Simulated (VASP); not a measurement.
A convergence study with VASP on BeSe (zinc blende): one setting is varied, all else stays as given below, so the limit is that of these other settings. Each run relaxes cell and ions from the cell shown.

```
BeSe
1.0
    0.00000     2.57000     2.57000
    2.57000     0.00000     2.57000
    2.57000     2.57000     0.00000
Be Se
1 1
Direct
  0.00000   0.00000   0.00000
  0.25000   0.25000   0.25000
```

All values below come from PBE GGA, VASP's PBE PAW potentials (set 64) (plane waves; VASP). The tightest run used: 550 eV cut-off, 13×13×13 Γ-centred mesh, Gaussian smearing of 0.050 eV, potentials Be Se.

Gaps are read on the run's mesh, which can miss a band edge.

```tsv
setting	relaxed volume (Å³/atom)	E (eV/atom)	gap on the mesh (eV)	irreducible k-points
2×2×2 mesh	19.526	-3.6790	2.733	3
3×3×3 mesh	17.818	-4.2921	3.247	4
4×4×4 mesh	17.502	-4.3989	2.669	8
```

Task: These are the cheaper rows. Estimate the results at 13×13×13 mesh, and how far the last row shown lies from them.

Result: 
```csv
quantity,tightest run,last row shown is off by
relaxed volume (Å³/atom),17.392,0.109
E (eV/atom),-4.4298,0.0309
gap on the mesh (eV),2.705,-0.037
```

The gap's difference is mostly no error of the 4×4×4 mesh. Zinc blende BeSe has an indirect gap from Γ to the conduction band's minimum at or near X. Even Γ-centred meshes hold X and odd ones miss it, so the 13×13×13 mesh reads the gap slightly too high.
